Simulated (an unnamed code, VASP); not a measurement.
# ZnS (ZnS (10-10), 6 units) in two plane-wave programs

One calculation is typed for both programs; each brings its own data sets. How far apart do they land? The cell is taken from a series of runs on this material, whose earlier steps may have relaxed, scaled, displaced or heated it; both programs get it as it stands.

Main program and level: unnamed code; plane waves, with VASP 6.6.1 beside it; PBEsol.

## 1. Starting point

The cell holds 24 atoms: 12 Zn and 12 S. Cell: a = 3.820 Å, b = 6.260 Å, c = 35.644 Å, α = 90.0°, β = 90.0°, γ = 90.0°. It derives from ZnS (wurtzite ZnS). Vacuum lies along c.

## 2. VASP: single point, PBEsol

A single point takes one fixed geometry, so differences don't come from the geometry; what else differs is listed under the comparison.

Lines of VASP's logs that name or quote its potential files are left out.

Input file INCAR:

```
SYSTEM = ZnS
PREC = Accurate
ENCUT = 400
EDIFF = 1E-06
NELM = 120
ISMEAR = 0
SIGMA = 0.01
LREAL = .FALSE.
ALGO = Normal
GGA = PS
NBANDS = 133
LORBIT = 11
LWAVE = .FALSE.
LCHARG = .FALSE.
ISIF = 2
LDIPOL = .TRUE.
IDIPOL = 3
DIPOL = 0.5 0.5 0.5
LVHAR = .TRUE.
LASPH = .TRUE.
GGA_COMPAT = .FALSE.
EFERMI = MIDGAP
NELMDL = -8
KPAR = 4
```

Input file POSCAR:

```
ZnS
1.0
    3.8200000000      0.0000000000      0.0000000000
    0.0000000000      6.2600000000      0.0000000000
    0.0000000000      0.0000000000     35.6438242264
Zn S
12 12
Direct
    0.0000000000      0.0500330845      0.2715667352
    0.5000000000      0.4875053614      0.2844912467
    0.5000000000      0.9973456922      0.3491179304
    0.0000000000      0.4930462792      0.3778359824
    0.0000000000      0.9962370752      0.4395405570
    0.5000000000      0.4953831354      0.4693848271
    0.5000000000      0.9953831354      0.5306151729
    0.0000000000      0.4962370752      0.5604594430
    0.0000000000      0.9930462792      0.6221640176
    0.5000000000      0.4973456922      0.6508820696
    0.5000000000      0.9875053614      0.7155087533
    0.0000000000      0.5500330845      0.7284332648
    0.0000000000      0.3857524330      0.2532760776
    0.5000000000      0.8697153060      0.2868819463
    0.5000000000      0.3701503687      0.3476563415
    0.0000000000      0.8675236215      0.3783328550
    0.0000000000      0.3688256004      0.4393998166
    0.5000000000      0.8684820425      0.4693435988
    0.5000000000      0.3684820425      0.5306564012
    0.0000000000      0.8688256004      0.5606001833
    0.0000000000      0.3675236215      0.6216671450
    0.5000000000      0.8701503687      0.6523436585
    0.5000000000      0.3697153060      0.7131180537
    0.0000000000      0.8857524330      0.7467239224
```

Input file KPOINTS:

```
Automatic mesh
0
Gamma
8 4 1
0 0 0
```

The projector-augmented-wave data sets are Zn and S (PBE family, release 64).

Command:

```bash
> mpirun -np 4 vasp_std
```

Numbers of over 12 decimals in the logs are rounded to 6 here.

Log:

```text
[banner, memory and clock lines left out]
running    4 mpi-ranks, on    1 nodes
 distrk:  each k-point on    1 cores,    4 groups
 distr:  one band on    1 cores,    1 groups

 POSCAR found type information on POSCAR ZnS
 POSCAR found :  2 types and      24 ions
|                                                                             |
|               ----> ADVICE to this user running VASP <----                  |
|                                                                             |
|     You have a (more or less) 'large supercell' and for larger cells it     |
|     might be more efficient to use real-space projection operators.         |
|     Therefore, try LREAL= Auto in the INCAR file.                           |
|     Mind: For very accurate calculation, you might also keep the            |
|     reciprocal projection scheme (i.e. LREAL=.FALSE.).                      |
|                                                                             |

|                                                                             |
|               ----> ADVICE to this user running VASP <----                  |
|                                                                             |
|     You enforced a specific xc type in the INCAR file but a different       |
|     [... a line on the potential file left out ...]
|     I HOPE YOU KNOW WHAT YOU ARE DOING!                                     |
|                                                                             |

 LDA part: xc-table for (Slater+PW92), standard interpolation
 POSCAR, INCAR and KPOINTS ok, starting setup
 FFT: planning ... GRIDC
 FFT: planning ... GRID_SOFT
 FFT: planning ... GRID
 WAVECAR not read
 entering main loop
       N       E                     dE             d eps       ncg     rms          rms(c)
DAV:   1     0.163033037077E+04    0.16303E+04   -0.81839E+04  4078   0.136E+03
DAV:   2     0.169899221244E+03   -0.14604E+04   -0.13875E+04  4302   0.347E+02
DAV:   3    -0.773208791905E+02   -0.24722E+03   -0.24413E+03  4411   0.151E+02
DAV:   4    -0.942997849462E+02   -0.16979E+02   -0.16858E+02  4604   0.369E+01
DAV:   5    -0.948661506844E+02   -0.56637E+00   -0.56535E+00  4988   0.631E+00
DAV:   6    -0.948897748518E+02   -0.23624E-01   -0.23612E-01  4711   0.123E+00
DAV:   7    -0.948911578419E+02   -0.13830E-02   -0.13828E-02  5268   0.287E-01
DAV:   8    -0.948912279474E+02   -0.70105E-04   -0.70100E-04  4935   0.577E-02    0.238E+01
DAV:   9    -0.893622419895E+02    0.55290E+01   -0.12464E+01  5370   0.487E+01    0.185E+01
DAV:  10    -0.899063060449E+02   -0.54406E+00   -0.18060E+01  4716   0.111E+01    0.684E+00
DAV:  11    -0.895796167193E+02    0.32669E+00   -0.14057E+00  4999   0.128E+01    0.217E+00
DAV:  12    -0.895466023290E+02    0.33014E-01   -0.43961E-01  5020   0.491E+00    0.818E-01
DAV:  13    -0.895476389346E+02   -0.10366E-02   -0.44295E-02  4948   0.208E+00    0.533E-01
DAV:  14    -0.895488207248E+02   -0.11818E-02   -0.89261E-03  4452   0.451E-01    0.401E-01
[...]
DAV:  21    -0.895507462156E+02   -0.38969E-04   -0.90319E-06  4404   0.283E-02    0.478E-03
DAV:  22    -0.895507691734E+02   -0.22958E-04   -0.14554E-06  2932   0.633E-03    0.243E-03
DAV:  23    -0.895507992373E+02   -0.30064E-04   -0.15612E-06  3036   0.524E-03    0.157E-03
DAV:  24    -0.895508085526E+02   -0.93153E-05   -0.35534E-07  3004   0.441E-03    0.126E-03
DAV:  25    -0.895508114704E+02   -0.29178E-05   -0.99740E-08  2852   0.267E-03    0.103E-03
DAV:  26    -0.895508204150E+02   -0.89446E-05   -0.37490E-07  2756   0.307E-03    0.640E-04
DAV:  27    -0.895508225447E+02   -0.21297E-05   -0.10281E-07  2964   0.185E-03    0.641E-04
DAV:  28    -0.895508228557E+02   -0.31105E-06   -0.22532E-08  2620   0.119E-03
   1 F= -.89550823E+02 E0= -.89550823E+02  d E =0.000000E+00
```

Parts of OUTCAR (step 2):

```text
ion  position               nearest neighbor table
   1  0.000  0.050  0.272-  13 2.20  14 2.28  14 2.28
   2  0.500  0.488  0.284-  13 2.30  13 2.30  15 2.37  14 2.39
   3  0.500  0.997  0.349-  16 2.32  16 2.32  15 2.33  14 2.36
   4  0.000  0.493  0.378-  15 2.32  15 2.32  17 2.33  16 2.34
   5  0.000  0.996  0.440-  16 2.33  18 2.33  18 2.33  17 2.33
   6  0.500  0.495  0.469-  19 2.32  17 2.33  17 2.33  18 2.34
   7  0.500  0.995  0.531-  18 2.32  20 2.33  20 2.33  19 2.34
   8  0.000  0.496  0.560-  21 2.33  19 2.33  19 2.33  20 2.33
   9  0.000  0.993  0.622-  22 2.32  22 2.32  20 2.33  21 2.34
  10  0.500  0.497  0.651-  21 2.32  21 2.32  22 2.33  23 2.36
  11  0.500  0.988  0.716-  24 2.30  24 2.30  22 2.37  23 2.39
  12  0.000  0.550  0.728-  24 2.20  23 2.28  23 2.28
  13  0.000  0.386  0.253-   1 2.20   2 2.30   2 2.30
  14  0.500  0.870  0.287-   1 2.28   1 2.28   3 2.36   2 2.39
  15  0.500  0.370  0.348-   4 2.32   4 2.32   3 2.33   2 2.37
  16  0.000  0.868  0.378-   3 2.32   3 2.32   5 2.33   4 2.34
  17  0.000  0.369  0.439-   6 2.33   6 2.33   4 2.33   5 2.33
  18  0.500  0.868  0.469-   7 2.32   5 2.33   5 2.33   6 2.34
  19  0.500  0.368  0.531-   6 2.32   8 2.33   8 2.33   7 2.34
  20  0.000  0.869  0.561-   7 2.33   7 2.33   9 2.33   8 2.33
  21  0.000  0.368  0.622-  10 2.32  10 2.32   8 2.33   9 2.34
  22  0.500  0.870  0.652-   9 2.32   9 2.32  10 2.33  11 2.37
  23  0.500  0.370  0.713-  12 2.28  12 2.28  10 2.36  11 2.39
  24  0.000  0.886  0.747-  12 2.20  11 2.30  11 2.30

  LATTYP: Found a simple orthorhombic cell.
 ALAT       =     3.8200000000
 B/A-ratio  =     1.6387434555
 C/A-ratio  =     9.3308440383

 Subroutine GETGRP returns: Found  4 space group operations
 (whereof  2 operations were pure point group operations)

The static configuration has the point symmetry C_1h.
 The point group associated with its full space group is C_2v.

 Found     15 irreducible k-points:

   k-points           NKPTS =     15   k-points in BZ     NKDIM =     15   number of bands    NBANDS=    133

   dimension x,y,z NGX =    28 NGY =   42 NGZ =  240
   dimension x,y,z NGXF=    56 NGYF=   84 NGZF=  480

   ENCUT  =  400.0 eV  29.40 Ry    5.42 a.u.   6.23 10.21 58.13*2*pi/ulx,y,z

   NELECT =     216.0000    total number of electrons

 k-points in reciprocal lattice and weights: Automatic mesh
   0.00000000  0.00000000  0.00000000       0.031
   0.12500000  0.00000000  0.00000000       0.062
   0.25000000  0.00000000  0.00000000       0.062
   0.37500000  0.00000000  0.00000000       0.062
   0.50000000  0.00000000  0.00000000       0.031
   0.00000000  0.25000000  0.00000000       0.062
   0.12500000  0.25000000  0.00000000       0.125
   0.25000000  0.25000000  0.00000000       0.125
   0.37500000  0.25000000  0.00000000       0.125
[...]
0.37500000  0.50000000  0.00000000       0.062
   0.50000000  0.50000000  0.00000000       0.031

 dipolmoment           0.000000      0.000000      0.000000 electrons x Angstroem

 average (electrostatic) potential at core
       1 -39.9382       2 -39.4188       3 -39.7968       4 -39.6918       5 -39.7316
       6 -39.7215       7 -39.7215       8 -39.7316       9 -39.6918      10 -39.7968
      11 -39.4188      12 -39.9382      13 -91.6844      14 -92.4813      15 -92.2535
      16 -92.3645      17 -92.3198      18 -92.3288      19 -92.3288      20 -92.3198
      21 -92.3645      22 -92.2535      23 -92.4813      24 -91.6844

 E-fermi :  -0.4467

 k-point     1 :       0.0000    0.0000    0.0000
  band No.  band energies     occupation
    ...
    104      -1.7996      2.00000
    105      -1.7397      2.00000
    106      -1.7158      2.00000
    107      -1.5775      2.00000
    108      -1.5362      2.00000
    109       0.6428      0.00000
    110       1.0125      0.00000
    111       1.5300      0.00000
    112       1.7161      0.00000
    113       1.8659      0.00000
    ...

 k-point     2 :       0.1250    0.0000    0.0000
  band No.  band energies     occupation
    ...
    104      -2.0069      2.00000
    105      -1.9359      2.00000
    106      -1.8759      2.00000
    107      -1.7979      2.00000
    108      -1.7197      2.00000
    109       1.2352      0.00000
    110       1.4902      0.00000
    111       1.9465      0.00000
    112       2.2298      0.00000
    113       2.4677      0.00000
    ...

 k-point     3 :       0.2500    0.0000    0.0000
  band No.  band energies     occupation
    ...
    104      -2.3489      2.00000
    105      -2.1864      2.00000
    106      -2.1324      2.00000
    107      -2.0286      2.00000
    108      -2.0223      2.00000
    109       2.1517      0.00000
    110       2.1839      0.00000
    111       2.3272      0.00000
    112       2.3740      0.00000
    113       2.5803      0.00000
    ...

  Total       -4.5522166     -3.7245093     -0.2550679      0.0000000      0.0000000      0.0000000
  in kB       -8.5568026     -7.0009609     -0.4794512      0.0000000      0.0000000      0.0000000
  external PRESSURE =      -5.3457382 kB  Pullay stress =       0.0000000 kB

  energy-cutoff  :      400.00
  volume of cell :      852.36
      direct lattice vectors                 reciprocal lattice vectors
     3.820000000  0.000000000  0.000000000     0.261780105  0.000000000  0.000000000
     0.000000000  6.260000000  0.000000000     0.000000000  0.159744409  0.000000000
     0.000000000  0.000000000 35.643824226     0.000000000  0.000000000  0.028055351

 POSITION                                       TOTAL-FORCE (eV/Angst)
 -----------------------------------------------------------------------------------
      0.00000      0.31321      9.67968         0.000000      0.010894      0.000214
      1.91000      3.05178     10.14036         0.000000     -0.009948     -0.002392
      1.91000      6.24338     12.44390         0.000000     -0.000477     -0.001375
      0.00000      3.08647     13.46752         0.000000      0.001049      0.003108
      0.00000      6.23644     15.66691         0.000000     -0.001963      0.000618
      1.91000      3.10110     16.73067         0.000000     -0.000966      0.003910
      1.91000      6.23110     18.91315         0.000000     -0.000966     -0.003910
      0.00000      3.10644     19.97692         0.000000     -0.001963     -0.000618
      0.00000      6.21647     22.17630         0.000000      0.001049     -0.003108
      1.91000      3.11338     23.19993         0.000000     -0.000477      0.001375
      1.91000      6.18178     25.50347         0.000000     -0.009948      0.002392
      0.00000      3.44321     25.96415         0.000000      0.010894     -0.000214
      0.00000      2.41481      9.02773         0.000000      0.011854     -0.023504
      1.91000      5.44442     10.22557         0.000000     -0.011547     -0.006618
      1.91000      2.31714     12.39180         0.000000      0.001979      0.001370
      0.00000      5.43070     13.48523         0.000000      0.000825     -0.002341
      0.00000      2.30885     15.66189         0.000000     -0.001201     -0.001689
      1.91000      5.43670     16.72920         0.000000     -0.000499      0.001111
      1.91000      2.30670     18.91462         0.000000     -0.000499     -0.001111
      0.00000      5.43885     19.98193         0.000000     -0.001201      0.001689
      0.00000      2.30070     22.15859         0.000000      0.000825      0.002341
      1.91000      5.44714     23.25202         0.000000      0.001979     -0.001370
      1.91000      2.31442     25.41825         0.000000     -0.011547      0.006618
      0.00000      5.54481     26.61610         0.000000      0.011854      0.023504
 -----------------------------------------------------------------------------------
    total drift:                                0.000000     -0.009585     -0.000100

  FREE ENERGIE OF THE ION-ELECTRON SYSTEM (eV)
  ---------------------------------------------------
  free  energy   TOTEN  =       -89.5508228557 eV

  energy  without entropy=      -89.5508228557  energy(sigma->0) =      -89.55082286

 vacuum level on the upper side and lower side of the slab         4.497         4.497

 total charge
# of ion       s       p       d       tot
------------------------------------------
    1        0.576   0.463   9.789  10.828
    2        0.531   0.482   9.799  10.811
    3        0.528   0.495   9.797  10.820
    4        0.528   0.493   9.799  10.820
    5        0.528   0.495   9.799  10.822
    6        0.528   0.494   9.799  10.821
    7        0.528   0.494   9.799  10.821
    8        0.528   0.495   9.799  10.822
    9        0.528   0.493   9.799  10.820
   10        0.528   0.495   9.797  10.820
   11        0.531   0.482   9.799  10.811
   12        0.576   0.463   9.789  10.828
   13        1.324   2.385   0.000   3.709
   14        1.312   2.407   0.000   3.720
   15        1.310   2.412   0.000   3.722
   16        1.309   2.416   0.000   3.725
   17        1.309   2.416   0.000   3.725
   18        1.309   2.417   0.000   3.726
   19        1.309   2.417   0.000   3.726
   20        1.309   2.416   0.000   3.725
   21        1.309   2.416   0.000   3.725
   22        1.310   2.412   0.000   3.722
   23        1.312   2.407   0.000   3.720
   24        1.324   2.385   0.000   3.709
--------------------------------------------------
tot         22.184  34.748 117.565 174.497

[... 3 further parts left out ...]
```

(Continued in part 2 of 2.)

[Lines on the potential files, build, host, timing and source positions are cut from VASP's logs without a mark.]

[Logs are printed without paths, hosts, clocks, repeated set-up lines and the standing remarks that a program may print on its own settings, such as how far it seeks lower states.]

[Hosts, paths, dates, database ids (printed as entryN), source tags and the programs' standing remarks are cut or masked in the printed files.]

[VASP runs that did not converge can be left out without a line of their own.]
